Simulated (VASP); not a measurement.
Level of theory: PBE GGA, VASP's PBE PAW potentials (set 64) (plane waves; VASP 6.6.1).

VASP ran on this input.

POSCAR:
```
HfCo
1
    6.3112673830    -0.0000000000     0.0000000000
   -0.0000000000     3.1556336915    -0.0000000000
    0.0000000000    -0.0000000000     3.1556336915
Hf Co
2 2
Direct
  0.0000000000   0.0000000000   0.0000000000
  0.5000000000   0.0000000000   0.0000000000
  0.2500000000   0.5000000000   0.5000000000
  0.7500000000   0.5000000000   0.5000000000
```

INCAR:
```
SYSTEM = HfCo
PREC = Accurate
ENCUT = 400
EDIFF = 1E-6
NELM = 100
ALGO = Normal
LREAL = .FALSE.
LASPH = .TRUE.
ISMEAR = 0
SIGMA = 0.05
GGA = PE
LMAXMIX = 6
ISPIN = 2
LORBIT = 11
LWAVE = .FALSE.
LCHARG = .FALSE.
ISIF = 2
```

File KPOINTS:
```
kpoints
0
G
6 12 12
```

POTCAR, in this order: Hf_pv Co (PBE.64 set). Program: vasp_std. The INCAR's line for the spin-polarised start is left out here.

The run wrote:

OUTCAR:
```
 ion  position               nearest neighbor table
   1  0.000  0.000  0.000-   3 2.73   4 2.73   3 2.73   4 2.73   3 2.73   4 2.73   3 2.73   4 2.73
                             2 3.16   2 3.16
   2  0.500  0.000  0.000-   3 2.73   4 2.73   3 2.73   4 2.73   3 2.73   4 2.73   3 2.73   4 2.73
                             1 3.16   1 3.16
   3  0.250  0.500  0.500-   1 2.73   2 2.73   1 2.73   2 2.73   1 2.73   2 2.73   1 2.73   2 2.73
  LATTYP: Found a simple tetragonal cell.
 ALAT       =     3.1556336915
 C/A-ratio  =     2.0000000000
 Subroutine PRICEL returns following result:
  LATTYP: Found a simple cubic cell.
 ALAT       =     3.1556336915
 Subroutine GETGRP returns: Found 16 space group operations
The static configuration has the point symmetry D_4h.
The dynamic configuration has the point symmetry D_4h.
The overall configuration has the point symmetry D_4h.
 Subroutine INISYM returns: Found 16 space group operations
 Subroutine IBZKPT returns following result:
 Found    112 irreducible k-points:

 Following reciprocal coordinates:
            Coordinates               Weight
  0.000000  0.000000  0.000000      1.000000
  0.166667  0.000000  0.000000      2.000000
  0.333333  0.000000  0.000000      2.000000
  0.500000  0.000000  0.000000      1.000000
  0.000000  0.083333  0.000000      4.000000
  0.166667  0.083333  0.000000      8.000000
  0.333333  0.083333  0.000000      8.000000
  0.500000  0.083333  0.000000      4.000000
  0.000000  0.166667  0.000000      4.000000
  0.166667  0.166667  0.000000      8.000000
  0.333333  0.166667  0.000000      8.000000
  0.500000  0.166667  0.000000      4.000000
  0.000000  0.250000  0.000000      4.000000
  0.166667  0.250000  0.000000      8.000000
  0.333333  0.250000  0.000000      8.000000
  0.500000  0.250000  0.000000      4.000000
  0.000000  0.333333  0.000000      4.000000
  0.166667  0.333333  0.000000      8.000000
...
```

### OSZICAR
```
       N       E                     dE             d eps       ncg     rms          rms(c)
DAV:   1     0.230097859888E+03    0.23010E+03   -0.16217E+04 10304   0.150E+03
DAV:   2    -0.195084419372E+02   -0.24961E+03   -0.24536E+03 10451   0.404E+02
DAV:   3    -0.375445800497E+02   -0.18036E+02   -0.17630E+02 13188   0.100E+02
DAV:   4    -0.384971679350E+02   -0.95259E+00   -0.93941E+00 14202   0.225E+01
DAV:   5    -0.385264732263E+02   -0.29305E-01   -0.29285E-01 14076   0.350E+00    0.954E+01
DAV:   6    -0.493358926498E+02   -0.10809E+02   -0.12056E+02 14512   0.123E+02    0.321E+01
DAV:   7    -0.672610408025E+02   -0.17925E+02   -0.39181E+02 16433   0.182E+02    0.107E+02
DAV:   8    -0.356490679587E+02    0.31612E+02   -0.20847E+02 14927   0.104E+02    0.123E+01
DAV:   9    -0.357813746427E+02   -0.13231E+00   -0.38520E+00 12839   0.126E+01    0.897E+00
DAV:  10    -0.356956574603E+02    0.85717E-01   -0.31192E-01 13590   0.322E+00    0.766E+00
DAV:  11    -0.355666841066E+02    0.12897E+00   -0.14732E-01 14238   0.224E+00    0.574E+00
DAV:  12    -0.354736917178E+02    0.92992E-01   -0.62464E-01 14982   0.517E+00    0.706E-01
DAV:  13    -0.354737680632E+02   -0.76345E-04   -0.30178E-02 11900   0.145E+00    0.123E+00
DAV:  14    -0.354791305470E+02   -0.53625E-02   -0.83509E-03 16566   0.732E-01    0.122E+00
DAV:  15    -0.354747965866E+02    0.43340E-02   -0.95178E-03 15379   0.897E-01    0.586E-01
DAV:  16    -0.354738631035E+02    0.93348E-03   -0.76103E-03 15368   0.736E-01    0.185E-01
DAV:  17    -0.354740251910E+02   -0.16209E-03   -0.86412E-04 15965   0.266E-01    0.160E-01
DAV:  18    -0.354740574515E+02   -0.32260E-04   -0.32646E-05 14209   0.505E-02    0.164E-01
DAV:  19    -0.354741145048E+02   -0.57053E-04   -0.12916E-04 15710   0.119E-01    0.157E-01
DAV:  20    -0.354743455206E+02   -0.23102E-03   -0.60548E-03 15728   0.858E-01    0.131E-01
DAV:  21    -0.354744639040E+02   -0.11838E-03   -0.10277E-03 15794   0.284E-01    0.109E-01
DAV:  22    -0.354745328901E+02   -0.68986E-04   -0.36398E-04 15882   0.200E-01    0.111E-01
DAV:  23    -0.354745352473E+02   -0.23573E-05   -0.16250E-05 10998   0.357E-02    0.109E-01
DAV:  24    -0.354745113047E+02    0.23943E-04   -0.82416E-05 15762   0.103E-01    0.114E-01
DAV:  25    -0.354746802623E+02   -0.16896E-03   -0.12385E-02 15673   0.126E+00    0.967E-02
DAV:  26    -0.354748222641E+02   -0.14200E-03   -0.69046E-04 13403   0.183E-01    0.860E-02
DAV:  27    -0.354749251773E+02   -0.10291E-03   -0.18234E-03 15733   0.482E-01    0.942E-02
DAV:  28    -0.354750233377E+02   -0.98160E-04   -0.21921E-03 15731   0.506E-01    0.105E-01
DAV:  29    -0.354743540004E+02    0.66934E-03   -0.24864E-02 15717   0.182E+00    0.109E-01
DAV:  30    -0.354744430676E+02   -0.89067E-04   -0.33701E-03 15731   0.507E-01    0.868E-02
DAV:  31    -0.354741858993E+02    0.25717E-03   -0.49434E-03 15550   0.767E-01    0.107E-01
DAV:  32    -0.354745033023E+02   -0.31740E-03   -0.43577E-02 15703   0.238E+00    0.987E-02
DAV:  33    -0.354747293888E+02   -0.22609E-03   -0.40558E-02 15798   0.215E+00    0.183E-01
DAV:  34    -0.354752762233E+02   -0.54683E-03   -0.18162E-03 10794   0.313E-01    0.163E-01
DAV:  35    -0.354752766535E+02   -0.43023E-06   -0.52196E-04 15702   0.277E-01    0.147E-01
DAV:  36    -0.354752586058E+02    0.18048E-04   -0.36125E-03 15698   0.731E-01    0.205E-01
DAV:  37    -0.354752845404E+02   -0.25935E-04   -0.14162E-04 11195   0.766E-02    0.201E-01
DAV:  38    -0.354752782682E+02    0.62722E-05   -0.17468E-05 14717   0.439E-02    0.205E-01
DAV:  39    -0.354753066288E+02   -0.28361E-04   -0.19204E-04 15301   0.168E-01    0.193E-01
DAV:  40    -0.354753020721E+02    0.45567E-05   -0.12434E-04 15725   0.137E-01    0.206E-01
DAV:  41    -0.354752639912E+02    0.38081E-04   -0.60758E-05 15359   0.874E-02    0.210E-01
DAV:  42    -0.354751525997E+02    0.11139E-03   -0.36559E-04 15632   0.228E-01    0.240E-01
DAV:  43    -0.354751207209E+02    0.31879E-04   -0.31999E-05 12054   0.507E-02    0.233E-01
DAV:  44    -0.354750817890E+02    0.38932E-04   -0.69350E-05 15785   0.771E-02    0.199E-01
DAV:  45    -0.354750517813E+02    0.30008E-04   -0.24115E-05 14904   0.625E-02    0.186E-01
DAV:  46    -0.354751397906E+02   -0.88009E-04   -0.12215E-03 15747   0.393E-01    0.897E-02
DAV:  47    -0.354751842640E+02   -0.44473E-04   -0.59401E-04 15922   0.256E-01    0.483E-02
DAV:  48    -0.354751928484E+02   -0.85844E-05   -0.26075E-05 11308   0.488E-02    0.357E-02
DAV:  49    -0.354751947337E+02   -0.18853E-05   -0.27657E-06  8179   0.179E-02    0.253E-02
DAV:  50    -0.354752028791E+02   -0.81455E-05   -0.43966E-04 15688   0.250E-01    0.103E-02
DAV:  51    -0.354752075874E+02   -0.47082E-05   -0.63954E-05 15671   0.709E-02    0.111E-02
DAV:  52    -0.354752086799E+02   -0.10926E-05   -0.47991E-06  8506   0.268E-02    0.947E-03
DAV:  53    -0.354752078539E+02    0.82603E-06   -0.18867E-05 12464   0.554E-02    0.136E-02
DAV:  54    -0.354752081895E+02   -0.33556E-06   -0.45401E-06  6241   0.286E-02
   1 F= -.35475208E+02 E0= -.35472394E+02  d E =-.562874E-02  mag=     0.0000
```

OUTCAR:
```
------------------------ aborting loop because EDIFF is reached ----------------------------------------
  FORCE on cell =-STRESS in cart. coord.  units (eV):
  Direction    XX          YY          ZZ          XY          YZ          ZX
  --------------------------------------------------------------------------------------
  Total        0.6401257     -0.7195667     -0.7195667      0.0000000      0.0000000      0.0000000
  in kB       16.3187191    -18.3439080    -18.3439080      0.0000000      0.0000000      0.0000000
  external PRESSURE =      -6.7896989 kB  Pullay stress =       0.0000000 kB
  volume of cell :       62.85
      direct lattice vectors                 reciprocal lattice vectors
     6.311267383  0.000000000  0.000000000     0.158446781  0.000000000  0.000000000
     0.000000000  3.155633691  0.000000000     0.000000000  0.316893562  0.000000000
     0.000000000  0.000000000  3.155633691     0.000000000  0.000000000  0.316893562
 POSITION                                       TOTAL-FORCE (eV/Angst)
 -----------------------------------------------------------------------------------
      0.00000      0.00000      0.00000         0.000000     -0.000000     -0.000000
      3.15563      0.00000      0.00000         0.000000     -0.000000     -0.000000
      1.57782      1.57782      1.57782         0.000000      0.000000      0.000000
      4.73345      1.57782      1.57782        -0.000000      0.000000      0.000000
 -----------------------------------------------------------------------------------
    total drift:                                0.000000      0.000000     -0.000000
  FREE ENERGIE OF THE ION-ELECTRON SYSTEM (eV)
  ---------------------------------------------------
  free  energy   TOTEN  =       -35.4752081895 eV

  energy  without entropy=      -35.4695794463  energy(sigma->0) =      -35.47239382

 total charge

# of ion       s       p       d       tot
------------------------------------------
    1        0.397   6.500   1.556   8.452
    2        0.397   6.500   1.556   8.452
    3        0.511   0.415   7.351   8.277
    4        0.511   0.415   7.351   8.277
--------------------------------------------------
tot          1.816  13.830  17.813  33.458

 magnetization (x)

# of ion       s       p       d       tot
------------------------------------------
    1        0.000   0.000   0.000   0.000
    2        0.000   0.000   0.000   0.000
    3       -0.015  -0.007  -0.682  -0.703
    4        0.015   0.007   0.682   0.703
--------------------------------------------------
tot          0.000   0.000   0.000   0.000
```
(Selected blocks of OUTCAR.)

The run starts from an imposed antiferromagnetic order: 0.9 and -0.9 μB on the two Co atoms and none on Hf, in the cubic cell doubled along a. No other order or non-magnetic state is compared here, so this need not be the ground state.

The structure comes from a computed database's HfCo entry (Pm-3m); how it stands against other phases isn't given here. The cell was held fixed in this run and isn't relaxed for this magnetic order, as the remaining stress shows.
